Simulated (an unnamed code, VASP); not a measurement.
# GeN: VASP beside the unnamed code, part 2 of 2

Wanted: the spread between two codes on one cell, functional and k mesh. The cell is generated by rule, not measured, and may not be a known phase. The cell is taken from a series of runs on this material, whose earlier steps may have relaxed, scaled, displaced or heated it; both programs get it as it stands.

VASP 6.6.1 and the unnamed code.

So far: Starting point; VASP: zone-centre phonons, PBE.

The structure was built from a prototype and need not be the compound's stable phase.

**3. The unnamed code: zone-centre phonons, PBE**

Level of this step: the unnamed code beside VASP: Kohn-Sham DFT, plane waves, PBE (unnamed code).

The unnamed code runs on its default PAW (the set named soft_2) files.

The same cell, functional, mesh and smearing now go to the unnamed code, which takes its cutoff from its data sets.

Contents of input.yaml:

```yaml
crystal:
  lattice:
    - [0.0, 2.2442366426, 2.2442366426]
    - [2.2442366426, 0.0, 2.2442366426]
    - [2.2442366426, 2.2442366426, 0.0]
  atoms:
    - { symbol: Ge, position: [0.0, 0.0, 0.0] }
    - { symbol: "N", position: [0.5, 0.5, 0.5] }
kpoints:
  mp_grid: { grid: [16, 16, 16] }
hamiltonian:
  xc: pbe
scf:
  occupations: { method: methfessel_paxton, width: 0.15 }
output:
  eigenvalues: true
phonons:
  method: dfpt
  qmesh: [4, 4, 4]
  temperatures: { t_max: 1000, t_step: 50 }
  qpath:
    path:
      - [[0.0, 0.0, 0.0], [0.5, 0.0, 0.5], [0.625, 0.25, 0.625]]
      - [[0.375, 0.375, 0.75], [0.0, 0.0, 0.0], [0.5, 0.5, 0.5], [0.5, 0.25, 0.75], [0.5, 0.0, 0.5]]
    npoints: 10
```

Launch:

```console
> dft run input.yaml --threads 4 --pin off --max-ram 8192MiB --backend cpu --events-out ev --progress --plain --runs-dir out
```

Numbers of over 12 decimals in the logs are rounded to 6 here.

Output:

```text
Engine: dft, aarch64-unknown-linux-gnu
Pseudopotentials: kind: paw
Pseudopotential: Ge, paw, valence charge 14, recommended cutoff 420 eV (normal), Ge.paw
Pseudopotential: N, paw, valence charge 5, recommended cutoff 420 eV (normal), N.paw
Functional definition: PBE
  parameter kappa = 0.804
  parameter beta = 0.066725
  exchange = pbe_x(kappa = kappa, mu = beta*pi^2/3)
  correlation = pbe_c(beta = beta)
Crystal: 2 atoms, lattice volume = 22.607 Å³
Basis set: ecut = 420 eV, 459 PW (Γ), exchange–correlation on 48×48×48 points (8 copies of the dense FFT grid, shifted against one another)
Bands: 14, of which v1, the nominal top of the filled ones, is band 10 counted from 1 (9 counted from 0)
Symmetry: 48 space group operations
k-points: 145 of 4096
Non-local potential: Ge, projectors of the file, l = 0: 2, l = 1: 2, l = 2: 3, l = 3: 1
Non-local potential: N, projectors of the file, l = 0: 2, l = 1: 2, l = 2: 1
PAW form: soft (Blöchl's): semilocal exchange-correlation on the pseudo side does not see the compensation charge
PAW one-centre angular grid: Ge, 590 points (default); XC on 64 Gauss nodes
PAW one-centre angular grid: N, 110 points (default); XC on 64 Gauss nodes
Initial density: superposition of atomic densities (neutral atoms: chi_scale 0, normalization atom), corrected by the library's trained network
Initial wavefunctions: pseudopotential atomic-orbital guess
Functional: x = pbe(κ = 0.804, μ = 0.219515), c = pbe(β = 0.066725)
SCF iter   1: F=—  HF=-4677.626159 eV  |F-HF|=—  |Δ(HF+E_count)|=         —  Δρ=3.86e-3  dr2=3.63e-3  ethr=1.77e-3  ⟨swp⟩=5.0  Hψ=9407  notcnv=0
preconditioner: auto → none  [metal: Δε(μ)=0.016 eV  Ē_g=23.047 eV  σ=0.150 eV  W_gap=0.09  n_scr=8 (ndim 8)  ℏωp=34.0 eV  f_vac=0.000  D(μ)=0.68/eV (n_scr^D=0)  sad-step TF]
SCF iter   2: F=—  HF=-4677.625637 eV  |F-HF|=—  |Δ(HF+E_count)|=   5.23e-4  S|Δr|=    0.00e0  Δρ=2.83e-3  dr2=1.95e-3  ethr=1.91e-5  ⟨swp⟩=1.3  Hψ=3369  notcnv=0
SCF iter   3: F=—  HF=-4677.625355 eV  |F-HF|=—  |Δ(HF+E_count)|=   2.81e-4  S|Δr|=    0.00e0  Δρ=9.44e-4  dr2=1.41e-4  ethr=1.03e-5  ⟨swp⟩=2.6  Hψ=3459  notcnv=0
SCF iter   4: F=—  HF=-4677.625212 eV  |F-HF|=—  |Δ(HF+E_count)|=   1.44e-4  S|Δr|=    0.00e0  Δρ=3.38e-4  dr2=8.34e-6  ethr=7.41e-7  ⟨swp⟩=2.0  Hψ=3260  notcnv=0
SCF iter   5: F=—  HF=-4677.625214 eV  |F-HF|=—  |Δ(HF+E_count)|=   2.09e-6  S|Δr|=    0.00e0  Δρ=1.07e-4  dr2=1.18e-6  ethr=4.39e-8  ⟨swp⟩=2.0  Hψ=3350  notcnv=0
SCF iter   6: F=—  HF=-4677.625211 eV  |F-HF|=—  |Δ(HF+E_count)|=   2.51e-6  S|Δr|=    0.00e0  Δρ=3.26e-5  dr2=1.10e-7  ethr=6.21e-9  ⟨swp⟩=2.0  Hψ=2741  notcnv=0
SCF iter   7: F=—  HF=-4677.625211 eV  |F-HF|=—  |Δ(HF+E_count)|=   1.01e-7  S|Δr|=    0.00e0  Δρ=4.30e-6  dr2=1.71e-9  ethr=5.80e-10  ⟨swp⟩=2.4  Hψ=3249  notcnv=0
SCF iter   8: F=—  HF=-4677.625211 eV  |F-HF|=—  |Δ(HF+E_count)|=   1.88e-9  S|Δr|=    0.00e0  Δρ=3.06e-7  dr2=8.72e-12  ethr=1.00e-12  ⟨swp⟩=4.4  Hψ=9356  notcnv=0
SCF iter   9: F=-4677.625211 eV  HF=-4677.625211 eV  |F-HF|=9.09e-13  |Δ(HF+E_count)|=  9.09e-12  S|Δr|=    0.00e0  Δρ=8.82e-9  dr2=6.61e-15  ethr=1.00e-12  ⟨swp⟩=4.0  Hψ=6796  notcnv=0
SCF 1 converged in 9 iterations: F = -4677.625211 eV  dr2 = 6.61e-15
  greatest PAW one-centre occupation: 0.999 electrons in one spin orbital (limit 2), on the Ge atom at site 0 (counted from 0), in its partial waves of l = 2
phonons: the bands overlap, so this run is a metal and interpolates without the dipole-dipole term. If the crystal is really an insulator or semiconductor, its LO-TO splitting is missing
NSCF: frozen V_eff on 145 k-points
NSCF: frozen V_eff on 349 k-points
DFPT response loops at q = (0, 0, 0) (fractional): preconditioner auto → Kerker (q_TF=auto, 2.650 Å⁻¹) (partly filled bands, converged f_vac=0.000); β = 1.00, the filter's whole step (`scf.mixing.beta` (0.50) is not read by the response loops under this deck's `scf.mixing.preconditioner`; to damp them name `kerker` or `kerker_dos`, under which they read `scf.mixing.beta`, and type it under 1.00, their step now; both keys bind the ground state too); Broyden in place of MSR1
NSCF: frozen V_eff on 4352 k-points
DFPT response loops at q = (0, 0, 0.25) (fractional): mixed as the last ones told, above
NSCF: frozen V_eff on 2196 k-points
DFPT response loops at q = (0, 0, -0.5) (fractional): mixed as the last ones told, above
NSCF: frozen V_eff on 2320 k-points
DFPT response loops at q = (0, 0.25, 0.25) (fractional): mixed as the last ones told, above
NSCF: frozen V_eff on 8192 k-points
DFPT response loops at q = (0, 0.25, -0.5) (fractional): mixed as the last ones told, above
NSCF: frozen V_eff on 4352 k-points
DFPT response loops at q = (0, 0.25, -0.25) (fractional): mixed as the last ones told, above
NSCF: frozen V_eff on 1242 k-points
DFPT response loops at q = (0, -0.5, -0.5) (fractional): mixed as the last ones told, above
NSCF: frozen V_eff on 2320 k-points
DFPT response loops at q = (0.25, -0.5, -0.25) (fractional): mixed as the last ones told, above
SCF converged after 9 iterations
Stability not checked: this state was not tested for a lower state beside it, because cold or Methfessel-Paxton smearing, or corrected tetrahedra, fill the levels in a way that the test cannot read (fill_not_monotonic; see scf.lower_state_search)
Free energy (F): -4677.625211 eV
Harris-Foulkes:  -4677.625211 eV  (|F-HF|=9.09e-13)
Internal energy: -4677.625109 eV  (E = F + TS)
E sigma→0 (E₀):  -4677.625186 eV
Entropy (-TS):   -0.000102 eV (-0.051 meV/atom)
Fermi energy:    13.232905 eV
--- Per-component energies (eV) ---
  E_band       = -72.744467
  E_kinetic    = 238.409237
  E_local      = -2151.692552  (includes V_loc(G=0)·N_el)
  E_nonlocal   = 462.606177
  E_hartree    = 922.462206
  E_xc         = -135.459603
  E_vxc        = -140.710053  (∫ρ·V_xc dr)
  E_paw        = -2143.899555  (= ΣΔE_a)
  E_vpaw       = -326.282267  (= ΣTr[D̂ρ^β])
  E_aug_tail   = 0.000578  (compensation charges beyond the density's cutoff)
  E_ewald      = -1870.051595
  E_smearing   = -0.000102  (= −TS)
  E_closure    = -0.000000  (closes the sum)
  Σ components = -4677.625211   (vs F -4677.625211, Δ=0.00e0)
--- Band table (eV; the first three rows and the last of 145) ---
  k-point 0: bands = [... 6 lower, 9.7195, 10.4376, 10.4376, 10.4376, 21.8441, 21.8441, 21.8441, 23.6262]
  k-point 1: bands = [... 6 lower, 8.9244, 10.4368, 10.4368, 11.1448, 21.1943, 21.4706, 21.4706, 23.5839]
  k-point 2: bands = [... 6 lower, 7.7923, 10.4349, 10.4349, 12.0077, 19.9928, 20.6622, 20.6622, 23.4786]
  k-point 144: bands = [... 6 lower, 4.9506, 6.0182, 6.0182, 13.3835, 17.4029, 19.5971, 19.5971, 25.9632]
--- Phonons (Γ-DFPT): 2 representative perturbations + reference (Σ response iterations 7) ---
  ASR residual: 5.203e-6 → 0.000e0 eV/Å²; symmetrization residual: 3.379e-6 eV/Å²
  ASR residual per site (eV/Å²): 4.10e-7 5.20e-6
  Γ frequencies (cm⁻¹): -209.63 -209.63 -209.63 0.00 0.00 0.00
--- Phonons (arbitrary-q DFPT): 8 irreducible q on the 4×4×4 mesh ---
  q = [0.0000, 0.0000, 0.0000] (star 1, of the zone-centre solve; hermiticity 3.56e-6, symmetrization 5.99e-13): -209.63 -209.63 -209.63 -0.00 0.00 0.00
  q = [0.0000, 0.0000, 0.2500] (star 8, 2 solved perturbations on 2176 of 4096 k-point pairs; hermiticity 1.14e-6, symmetrization 1.71e-12): -364.03 39.12 39.12 163.04 163.04 211.48
  q = [0.0000, 0.0000, -0.5000] (star 4, 2 solved perturbations on 1098 of 4096 k-point pairs; hermiticity 3.78e-14, symmetrization 3.10e-13): -329.10 107.36 107.36 292.77 292.77 308.73
  q = [0.0000, 0.2500, 0.2500] (star 6, 4 solved perturbations in 3616 linear systems a pass and spin channel, the states on 1160 of 4096 k-point pairs; hermiticity 3.05e-7, symmetrization 2.93e-13): -185.63 -185.63 139.47 139.47 162.60 303.38
  q = [0.0000, 0.2500, -0.5000] (star 24, 4 solved perturbations in 12544 linear systems a pass and spin channel, the states on 4096 of 4096 k-point pairs; hermiticity 2.61e-7, symmetrization 1.47e-13): -237.34 75.94 111.24 195.81 248.09 292.63
  q = [0.0000, 0.2500, -0.2500] (star 12, 4 solved perturbations in 6672 linear systems a pass and spin channel, the states on 2176 of 4096 k-point pairs; hermiticity 4.08e-7, symmetrization 7.92e-14): -156.55 -140.40 94.86 214.41 259.71 312.60
  q = [0.0000, -0.5000, -0.5000] (star 3, 4 solved perturbations in 1940 linear systems a pass and spin channel, the states on 621 of 4096 k-point pairs; hermiticity 2.68e-7, symmetrization 3.06e-13): -164.92 -164.92 113.42 191.92 191.92 331.12
  q = [0.2500, -0.5000, -0.2500] (star 6, 4 solved perturbations in 3498 linear systems a pass and spin channel, the states on 1160 of 4096 k-point pairs; hermiticity 6.72e-10, symmetrization 7.77e-13): -88.18 -88.18 174.43 193.65 260.27 260.27
  sum rule: each row above includes the acoustic sum rule's correction from the zone centre's row sums; it moved no ω² by more than (0.32 cm⁻¹)²
  mesh force constants: q→R imaginary residual 5.04e-18; ASR residual 5.203e-6 → 0.000e0 eV/Å²; symmetrization residual 4.441e-15 eV/Å²
  interpolated dispersion: 62 rows × 6 modes
  density of states and harmonic sums: on the 24×24×24 q-mesh, interpolated from the force constants of a 4×4×4 supercell (no non-analytic term)
  largest difference from the sums on the solved wave vectors: F 3.95e-2 eV, S 5.41e-5 and C_V 1.47e-5 eV/K
  zero-point energy: 0.052310 eV/cell   skipped modes (ω ≤ 0): 713, of them read as no rigid motion or as one in doubt: 710 (1.670e0 modes/cell left out, lowest -370.78 cm⁻¹)   left out of the sums: 2.78e-1 of the cell's modes: C_V's classical limit lies that fraction below 3 k_B per atom; for a crystal, a wire or a layer, F and S can be off by more, and a phonons.interpolated_qmesh denser along its periods is the remedy for the sampling
```

The job ended after 4 min (4 threads of Arm Neoverse V2, shared host; peak memory 3.3 GiB).

In the SCF lines HF is the Harris–Foulkes energy and dr2 the Hartree energy of the density residual, in eV; the loop may stop once dr2 is under the threshold and the program's other checks hold. Hψ counts applications of the Hamiltonian.

**4. Side by side**

Known differences besides the potentials themselves: VASP's run holds the zone centre alone; the cutoff is 420 eV in the unnamed code and 600 eV in VASP. Total energies have different zeros and are not compared.

Both answers:

| quantity | unnamed code | VASP | difference |
| --- | --- | --- | --- |
| optical mode 1 to 3 (imaginary, printed as negative) (cm⁻¹) | -209.6 | -207.1 | -2.5 |

Modes are paired by rising frequency, not by their patterns, so a pair may set unlike modes beside each other; they are those without the splitting of longitudinal modes.

**5. Summary of results**

| Property | Result |
| --- | --- |
| r.m.s. difference of the optical zone-centre modes, each program's sorted by frequency (zone-centre phonons, PBE) | 2.5 cm⁻¹ |

In words: The r.m.s. difference of the optical zone-centre modes, each program's sorted by frequency is 2.5 cm⁻¹ (zone-centre phonons, PBE). How closely two codes agree says nothing of how well the functional describes the real material.

[Lines on the potential files, build, host, timing and source positions are cut from VASP's logs without a mark.]

[Logs are printed without paths, hosts, clocks, repeated set-up lines and the standing remarks that a program may print on its own settings, such as how far it seeks lower states.]

[Hosts, paths, dates, database ids (printed as entryN), source tags and the programs' standing remarks are cut or masked in the printed files.]

[VASP runs that did not converge can be left out without a line of their own.]
